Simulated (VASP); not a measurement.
# LuBi in VASP: further runs

LuBi is run at these levels: PBEsol; tasks: single point.

All numbers are computed with VASP 6.6.1; they aren't measurements. Logs are shortened: lines on timing, memory, paths and dates and some standing lists are left out, and cuts for length are marked.

## Step 1: The cell of the first run

Symmetry: P6_3/mmc, No. 194, hexagonal system. Conventional cell: a = 4.264 Å, b = 4.264 Å, c = 7.131 Å, α = 90.00°, β = 90.00°, γ = 120.00°. Lu (site symmetry -6m2) has 6 Bi at 3.04 Å within 4.0 Å. Within 4.0 Å of Bi (site symmetry -3m) lie 6 Lu at 3.04 Å and 2 Bi at 3.57 Å.

## Step 2: Single point, PBEsol (28.07 Å³/atom)

Contents of INCAR:

```
SYSTEM = LuBi
PREC = Accurate
ENCUT = 520
EDIFF = 1E-7
ISMEAR = 0
SIGMA = 0.05
LREAL = .FALSE.
LASPH = .TRUE.
NELM = 60
ALGO = Fast
ISIF = 2
LWAVE = .FALSE.
LCHARG = .FALSE.
GGA = PS
NBANDS = 48
```

Contents of KPOINTS:

```
regular mesh
0
G
  8 8 6
  0 0 0
```

Contents of POSCAR:

```
LuBi
1.0
    4.2639819383      0.0000000000      0.0000000000
   -2.1319909692      3.6927166798      0.0000000000
    0.0000000000      0.0000000000      7.1310889569
Lu Bi
2 2
Direct
    0.3333333333      0.6666666667      0.2500000000
    0.6666666667      0.3333333333      0.7500000000
    0.0000000000      0.0000000000      0.0000000000
    0.0000000000      0.0000000000      0.5000000000
```

Potentials or basis: VASP PAW PBE potentials, release 64 (Lu, Bi_d).

Command:

```
$ cat potpaw_PBE.64/Lu/POTCAR potpaw_PBE.64/Bi_d/POTCAR > POTCAR
$ mpirun -np 1 vasp_std > vasp.out
```

OUTCAR:

```text
SYSTEM = LuBi
   PREC = Accurate
   ENCUT = 520
   EDIFF = 1E-7
   ISMEAR = 0
   LREAL = .FALSE.
   LASPH = .TRUE.
   NELM = 60
   ISIF = 2
   GGA = PS

 ion  position               nearest neighbor table
   1  0.333  0.667  0.250-   3 3.04   4 3.04   3 3.04   4 3.04   3 3.04   4 3.04
   2  0.667  0.333  0.750-   3 3.04   4 3.04   3 3.04   4 3.04   3 3.04   4 3.04
   3  0.000  0.000  0.000-   1 3.04   2 3.04   1 3.04   2 3.04   2 3.04   1 3.04   4 3.57   4 3.57

   4  0.000  0.000  0.500-   1 3.04   2 3.04   1 3.04   2 3.04   2 3.04   1 3.04   3 3.57   3 3.57

  LATTYP: Found a hexagonal cell.
 ALAT       =     4.2639819383
 C/A-ratio  =     1.6724013047

  Lattice vectors:

 A1 = (   4.2639819383,   0.0000000000,   0.0000000000)
 A2 = (  -2.1319909692,   3.6927166798,   0.0000000000)
 A3 = (   0.0000000000,   0.0000000000,   7.1310889569)

Analysis of symmetry for initial positions (statically):
=====================================================================
 Subroutine PRICEL returns:
 Original cell was already a primitive cell.

 Routine SETGRP: Setting up the symmetry group for a
 hexagonal supercell.

 Subroutine GETGRP returns: Found 24 space group operations
 (whereof 12 operations were pure point group operations)
 out of a pool of 24 trial point group operations.

The static configuration has the point symmetry D_3d.
 The point group associated with its full space group is D_6h.

Analysis of symmetry for dynamics (positions and initial velocities):
=====================================================================
 Subroutine PRICEL returns:
 Original cell was already a primitive cell.

 Routine SETGRP: Setting up the symmetry group for a
 hexagonal supercell.

 Subroutine GETGRP returns: Found 24 space group operations
 (whereof 12 operations were pure point group operations)
 out of a pool of 24 trial point group operations.

The dynamic configuration has the point symmetry D_3d.
 The point group associated with its full space group is D_6h.

 Subroutine INISYM returns: Found 24 space group operations
 (whereof 12 operations are pure point group operations),
 and found     1 'primitive' translations

----------------------------------------------------------------------------------------

                                     Primitive cell

  volume of cell :     112.2838

  direct lattice vectors                    reciprocal lattice vectors
     4.263981938  0.000000000  0.000000000     0.234522569  0.135401669  0.000000000
    -2.131990969  3.692716680  0.000000000     0.000000000  0.270803337  0.000000000
     0.000000000  0.000000000  7.131088957     0.000000000  0.000000000  0.140231037

  length of vectors
     4.263981938  4.263981938  7.131088957     0.270803337  0.270803337  0.140231037

  position of ions in fractional coordinates (direct lattice)
     0.333333333  0.666666667  0.250000000
     0.666666667  0.333333333  0.750000000
     0.000000000  0.000000000  0.000000000
     0.000000000  0.000000000  0.500000000

  ion indices of the primitive-cell ions
   primitive index   ion index
                 1           1
                 2           2
                 3           3
                 4           4

----------------------------------------------------------------------------------------

 KPOINTS: regular mesh

Automatic generation of k-mesh.
 Grid dimensions read from file:
 generate k-points for:    8    8    6

 Generating k-lattice:

  Cartesian coordinates                     Fractional coordinates (reciprocal lattice)
     0.029315321  0.016925209  0.000000000     0.125000000  0.000000000  0.000000000
     0.000000000  0.033850417  0.000000000     0.000000000  0.125000000  0.000000000
     0.000000000  0.000000000  0.023371840     0.000000000  0.000000000  0.166666667

  Length of vectors
     0.033850417  0.033850417  0.023371840

  Shift w.r.t. Gamma in fractional coordinates (k-lattice)
     0.000000000  0.000000000  0.000000000

 Subroutine IBZKPT returns following result:
 ===========================================

 Found     40 irreducible k-points:

 Following reciprocal coordinates:
            Coordinates               Weight
  0.000000  0.000000  0.000000      1.000000
  0.125000  0.000000  0.000000      6.000000
  0.250000  0.000000  0.000000      6.000000
  0.375000  0.000000  0.000000      6.000000
  0.500000  0.000000  0.000000      3.000000
  0.125000  0.125000  0.000000      6.000000
[... 16 lines left out ...]
  0.250000  0.000000  0.333333     12.000000
  0.375000  0.000000  0.333333     12.000000
 [... further k-points ...]
   k-points           NKPTS =     40   k-points in BZ     NKDIM =     40   number of bands    NBANDS=     48
   number of dos      NEDOS =    301   number of ions     NIONS =      4
   total plane-waves  NPLWV =  55296
   dimension x,y,z NGX =    32 NGY =   32 NGZ =   54
   dimension x,y,z NGXF=    64 NGYF=   64 NGZF=  108
   ions per type =               2   2
   NGX,Y,Z   is equivalent  to a cutoff of  12.48, 12.48, 12.59 a.u.
   NGXF,Y,Z  is equivalent  to a cutoff of  24.95, 24.95, 25.18 a.u.
 SYSTEM =  LuBi
   PREC   = accura    normal or accurate (medium, high low for compatibility)
   ISTART =      0    job   : 0-new  1-cont  2-samecut
   ICHARG =      2    charge: 1-file 2-atom 10-const
   ISPIN  =      1    spin polarized calculation?
   LNONCOLLINEAR =      F non collinear calculations
   LSORBIT =      F    spin-orbit coupling
   LASPH  =      T    aspherical Exc in radial PAW
   ENCUT  =  520.0 eV  38.22 Ry    6.18 a.u.   7.93  7.93 13.26*2*pi/ulx,y,z
   NELM   =     60;   NELMIN=  2; NELMDL= -5     # of ELM steps
   EDIFF  = 0.1E-06   stopping-criterion for ELM
   LREAL  =      F    real-space projection
   EDIFFG = 0.1E-05   stopping-criterion for IOM
   NSW    =      0    number of steps for IOM
   IBRION =     -1    ionic relax: 0-MD 1-quasi-New 2-CG
   NFREE  =      0    steps in history (QN), initial steepest desc. (CG)
   ISIF   =      2    stress and relaxation
   ISYM   =      2    0-nonsym 1-usesym 2-fastsym
   POTIM  = 0.5000    time-step for ionic-motion
   TEBEG  =    0.0;   TEEND  =   0.0 temperature during run
   PSTRESS=    0.0 pullay stress
   NELECT =      80.0000    total number of electrons
   NUPDOWN=      -1.0000    fix difference up-down
   EMIN   =  10.00;   EMAX   =-10.00  energy-range for DOS
   EFERMI =   0.00;   METHOD = LEGACY
   ISMEAR =     0;   SIGMA  =   0.05  broadening in eV -4-tet -1-fermi 0-gaus
   EFERMI_NEDOS =   21; number of points for ismear=-14 and -15
   IALGO  =     68    algorithm
   IMIX   =      4    mixing-type and parameters
     AMIX     =   0.40;   BMIX     =  1.00
     AMIX_MAG =   1.60;   BMIX_MAG =  1.00
  volume/ion in A,a.u.               =      28.07       189.43
  Fermi-wavevector in a.u.,A,eV,Ry     =   1.462174  2.763108 29.088619  2.137953
  Thomas-Fermi vector in A             =   2.578419
   LORBIT       =      0    0 simple, 1 ext, 2 COOP (PROOUT), +10 PAW based schemes
   GGA     = PS    functional components
   LHFCALC =     F    Hartree Fock is set to
   AEXX    =    0.0000 exact exchange contribution
   IVDW    =     0    specifies the selected vdW correction
   LEPSILON=     F    determine dielectric tensor
   LRPA    =     F    only Hartree local field effects (RPA)
 non-spin polarized calculation
 RMM-DIIS sequential band-by-band and
 Gauss-broadening in eV      SIGMA  =   0.05
  energy-cutoff  :      520.00
  volume of cell :      112.28
 maximum number of plane-waves:      3050
 NGX is ok and might be reduce to    32
   NGX = 15   NGY = 15   NGZ = 27

 number of electron      79.9999980 magnetization

 Free energy of the ion-electron system (eV)
  ---------------------------------------------------
  ext. energy  EPLUGINS =         0.00000000
  ---------------------------------------------------
  free energy    TOTEN  =       -20.78053332 eV

  energy without entropy =      -20.77885110  energy(sigma->0) =      -20.77969221

 E-fermi :   5.9085     XC(G=0): -10.8058

 val. band max:        5.8683626556   @ k =   0.2500   0.2500   0.1667
 cond. band min:       5.9583680496   @ k =   0.2500   0.1250   0.1667
 fundamental gap:      0.0900053940
 Fermi energy:         5.9085306973

 k-point     1 :       0.0000    0.0000    0.0000
  band No.  band energies     occupation
      1     -51.0915      2.00000
      2     -51.0903      2.00000
      3     -21.8264      2.00000
      4     -21.7869      2.00000
      5     -21.7869      2.00000
      6     -21.7597      2.00000
[... 40 lines left out ...]
     47       8.1135      0.00000
     48      10.3475      0.00000

 k-point     2 :       0.1250    0.0000    0.0000
  band No.  band energies     occupation
      1     -51.0913      2.00000
      2     -51.0903      2.00000
      3     -21.8220      2.00000
      4     -21.7897      2.00000
      5     -21.7875      2.00000
      6     -21.7700      2.00000
[... 40 lines left out ...]
     47       8.4791      0.00000
     48       9.5420      0.00000

 k-point     3 :       0.2500    0.0000    0.0000
  band No.  band energies     occupation
      1     -51.0909      2.00000
      2     -51.0901      2.00000
      3     -21.8112      2.00000
      4     -21.7969      2.00000
      5     -21.7945      2.00000
      6     -21.7889      2.00000
[... 40 lines left out ...]
     47       9.1859      0.00000
     48       9.7718      0.00000

 k-point     4 :       0.3750    0.0000    0.0000
  band No.  band energies     occupation
      1     -51.0904      2.00000
      2     -51.0899      2.00000
      3     -21.8191      2.00000
      4     -21.8037      2.00000
      5     -21.7995      2.00000
      6     -21.7897      2.00000
[... 958 lines left out ...]
     47       9.7471      0.00000
     48       9.7779      0.00000

 k-point    23 :       0.2500    0.0000    0.3333
  band No.  band energies     occupation
      1     -51.0907      2.00000
      2     -51.0903      2.00000
      3     -21.8125      2.00000
      4     -21.8035      2.00000
      5     -21.7852      2.00000
      6     -21.7841      2.00000
[... 40 lines left out ...]
     47       9.8954      0.00000
     48       9.9285      0.00000

 k-point    24 :       0.3750    0.0000    0.3333
  band No.  band energies     occupation
      1     -51.0903      2.00000
      2     -51.0901      2.00000
      3     -21.8201      2.00000
      4     -21.8152      2.00000
      5     -21.7874      2.00000
      6     -21.7867      2.00000
[... 40 lines left out ...]
     47       9.4320      0.00000
     48       9.8821      0.00000

 [... further k-points ...]
[... 5 lines left out ...]
  --------------------------------------------------------------------------------------
  -------------------------------------------------------------------------------------
  Total        1.7708860      1.7708860      1.7112701     -0.0000000      0.0000000      0.0000000
  in kB       25.2687631     25.2687631     24.4181038     -0.0000000      0.0000000      0.0000000
  external PRESSURE =      24.9852100 kB  Pullay stress =       0.0000000 kB

 VOLUME and BASIS-vectors are now :
 -----------------------------------------------------------------------------
  energy-cutoff  :      520.00
  volume of cell :      112.28
      direct lattice vectors                 reciprocal lattice vectors
     4.263981938  0.000000000  0.000000000     0.234522569  0.135401669  0.000000000
    -2.131990969  3.692716680  0.000000000     0.000000000  0.270803337  0.000000000
     0.000000000  0.000000000  7.131088957     0.000000000  0.000000000  0.140231037

 POSITION                                       TOTAL-FORCE (eV/Angst)
 -----------------------------------------------------------------------------------
     -0.00000      2.46181      1.78277         0.000000      0.000000     -0.000000
      2.13199      1.23091      5.34832        -0.000000     -0.000000      0.000000
      0.00000      0.00000      0.00000        -0.000000      0.000000      0.000000
      0.00000      0.00000      3.56554         0.000000      0.000000      0.000000
 -----------------------------------------------------------------------------------
    total drift:                               -0.000000      0.000000     -0.000000

  FREE ENERGIE OF THE ION-ELECTRON SYSTEM (eV)
  ---------------------------------------------------
  free  energy   TOTEN  =       -20.7805333186 eV

  energy  without entropy=      -20.7788510984  energy(sigma->0) =      -20.77969221
```

Run time: 6 min. Hardware: 1 thread of Intel Xeon 6975P-C (Granite Rapids), shared host; peak memory 0.37 GiB.

What came out:

| Quantity | Value |
| --- | --- |
| Free energy | -20.7805 eV |
| Pressure | 2.5 GPa |
| Band gap on the k mesh | zero (bands 40 and 41 overlap by 0.55 eV) |

Caveat: the PAW data sets were made with another functional, which shifts forces and pressure a little; spin-orbit coupling is left out, which moves the levels of the heavy elements.

## Step 3: Single point, PBEsol (28.66 Å³/atom)

This run uses another cell than the first one, of 28.66 Å³/atom.

Contents of INCAR:

```
PREC = Accurate
ENCUT = 520
EDIFF = 1E-6
ISMEAR = 0
SIGMA = 0.05
LREAL = F
LASPH = T
NELM = 80
ALGO = Fast
ISIF = 2
LWAVE = F
LCHARG = F
GGA = PS
NBANDS = 48
```

Contents of KPOINTS:

```
Automatic mesh
0
Gamma
  8 8 6
```

Contents of POSCAR:

```
LuBi
1.0
    4.2781229822      0.0000000000      0.0000000000
   -2.1390614911      3.7049631831      0.0000000000
    0.0000000000      0.0000000000      7.2316080513
Lu Bi
2 2
Direct
    0.3333333333      0.6666666667      0.2500000000
    0.6666666667      0.3333333333      0.7500000000
    0.0000000000      0.0000000000      0.0000000000
    0.0000000000      0.0000000000      0.5000000000
```

Potentials or basis: VASP PAW PBE potentials, release 64 (Lu, Bi_d).

Command:

```
$ cat potpaw_PBE.64/Lu/POTCAR potpaw_PBE.64/Bi_d/POTCAR > POTCAR
$ mpirun -np 1 vasp_std > vasp.out
```

Run time: 5.7 min. Hardware: 1 thread of Intel Xeon 6975P-C (Granite Rapids), shared host; peak memory 0.37 GiB.

It converged, with:

| Property | Result |
| --- | --- |
| Free energy | -20.8092 eV |
| Pressure | 1.4 GPa |
| Band gap on the k mesh | zero (bands 40 and 41 overlap by 0.53 eV) |

Stress tensor (GPa, compression positive):
```
1.48 0.00 0.00
0.00 1.48 0.00
0.00 0.00 1.38
```

Levels at points of the mesh, in eV from the Fermi level:
```csv
k point,band 36,band 37,band 38,band 39,band 40,band 41,band 42,band 43,band 44,band 45
"(0.00, 0.00, 0.00)",-1.81,-1.81,-0.42,-0.42,0.51,1.05,1.05,1.14,1.27,1.45
"(0.50, 0.00, 0.00)",-4.05,-3.36,-2.12,-1.35,-0.88,0.36,1.02,1.79,2.49,2.61
"(0.00, 0.00, 0.50)",-3.37,-1.36,-1.36,-1.36,-1.36,1.54,1.54,2.06,2.06,2.06
"(0.50, 0.00, 0.50)",-4.45,-2.51,-2.51,-1.77,-1.77,0.36,0.36,2.65,2.65,2.76
```

Caveat: the PAW data sets were made with another functional, which shifts forces and pressure a little; spin-orbit coupling is left out, which moves the levels of the heavy elements.

## Step 4: Single point, PBEsol (29.83 Å³/atom)

This run uses another cell than the first one, of 29.83 Å³/atom.

INCAR is that of step 3.

Contents of KPOINTS:

```
regular mesh
0
Gamma
  8 8 6
```

Contents of POSCAR:

```
LuBi
1.0
    4.3355543048      0.0000000000      0.0000000000
   -2.1677771524      3.7547001674      0.0000000000
    0.0000000000      0.0000000000      7.3286882000
Lu Bi
2 2
Direct
    0.3333333333      0.6666666667      0.2500000000
    0.6666666667      0.3333333333      0.7500000000
    0.0000000000      0.0000000000      0.0000000000
    0.0000000000      0.0000000000      0.5000000000
```

Potentials or basis: VASP PAW PBE potentials, release 64 (Lu, Bi_d).

Command:

```
$ cat potpaw_PBE.64/Lu/POTCAR potpaw_PBE.64/Bi_d/POTCAR > POTCAR
$ mpirun -np 1 vasp_std > vasp.out
```

OUTCAR:

```text
PREC = Accurate
   ENCUT = 520
   EDIFF = 1E-6
   ISMEAR = 0
   LREAL = F
   LASPH = T
   NELM = 80
   ISIF = 2
   GGA = PS

 ion  position               nearest neighbor table
   1  0.333  0.667  0.250-   3 3.10   4 3.10   3 3.10   4 3.10   3 3.10   4 3.10
   2  0.667  0.333  0.750-   3 3.10   4 3.10   3 3.10   4 3.10   3 3.10   4 3.10
   3  0.000  0.000  0.000-   1 3.10   2 3.10   1 3.10   2 3.10   2 3.10   1 3.10   4 3.66   4 3.66

   4  0.000  0.000  0.500-   1 3.10   2 3.10   1 3.10   2 3.10   2 3.10   1 3.10   3 3.66   3 3.66

[... 1421 lines left out ...]

 [... further k-points ...]
[... 5 lines left out ...]
  --------------------------------------------------------------------------------------
  -------------------------------------------------------------------------------------
  Total       -0.9598021     -0.9598021     -0.8748455      0.0000000      0.0000000     -0.0000000
  in kB      -12.8897987    -12.8897987    -11.7488625      0.0000000      0.0000000     -0.0000000
  external PRESSURE =     -12.5094866 kB  Pullay stress =       0.0000000 kB

 VOLUME and BASIS-vectors are now :
 -----------------------------------------------------------------------------
  energy-cutoff  :      520.00
  volume of cell :      119.30
      direct lattice vectors                 reciprocal lattice vectors
     4.335554305  0.000000000  0.000000000     0.230651015  0.133166425  0.000000000
    -2.167777152  3.754700167  0.000000000     0.000000000  0.266332851  0.000000000
     0.000000000  0.000000000  7.328688200     0.000000000  0.000000000  0.136450068

 POSITION                                       TOTAL-FORCE (eV/Angst)
 -----------------------------------------------------------------------------------
     -0.00000      2.50313      1.83217        -0.000000      0.000000      0.000000
      2.16778      1.25157      5.49652         0.000000     -0.000000      0.000000
      0.00000      0.00000      0.00000        -0.000000     -0.000000      0.000000
      0.00000      0.00000      3.66434        -0.000000     -0.000000      0.000000
 -----------------------------------------------------------------------------------
    total drift:                               -0.000001      0.000000     -0.000000

  FREE ENERGIE OF THE ION-ELECTRON SYSTEM (eV)
  ---------------------------------------------------
  free  energy   TOTEN  =       -20.8137188165 eV

  energy  without entropy=      -20.8107914931  energy(sigma->0) =      -20.81225515
```

stdout:

```text
POSCAR found type information on POSCAR LuBi
 POSCAR found :  2 types and       4 ions
 scaLAPACK will be used
 -----------------------------------------------------------------------------
|                                                                             |
|                                                                             |
|     You enforced a specific xc type in the INCAR file but a different       |
|     I HOPE YOU KNOW WHAT YOU ARE DOING!                                     |
|                                                                             |
 -----------------------------------------------------------------------------

 LDA part: xc-table for (Slater+PW92), standard interpolation
 POSCAR, INCAR and KPOINTS ok, starting setup
 FFT: planning ... GRIDC
 FFT: planning ... GRID_SOFT
 FFT: planning ... GRID
 WAVECAR not read
 entering main loop
WARNING in EDDRMM: call to ZHEGV failed, returncode =   8  4     39
WARNING in EDDRMM: call to ZHEGV failed, returncode =   8  4     40
WARNING in EDDRMM: call to ZHEGV failed, returncode =   6  3     20
WARNING in EDDRMM: call to ZHEGV failed, returncode =   8  4     36
```

Wall time 5.5 min (1 thread of Intel Xeon 6975P-C (Granite Rapids), shared host); peak memory 0.38 GiB.

What came out:

```yaml
Free_energy: -20.8137 eV
Pressure: -1.3 GPa
Band_gap_on_the_k_mesh: zero (bands 40 and 41 overlap by 0.53 eV)
```

Caveat: the PAW data sets were made with another functional, which shifts forces and pressure a little; spin-orbit coupling is left out, which moves the levels of the heavy elements.

(Part 1 of 2 ends here.)

The gap in the log of VASP goes by the Fermi energy; the results here count the filled bands.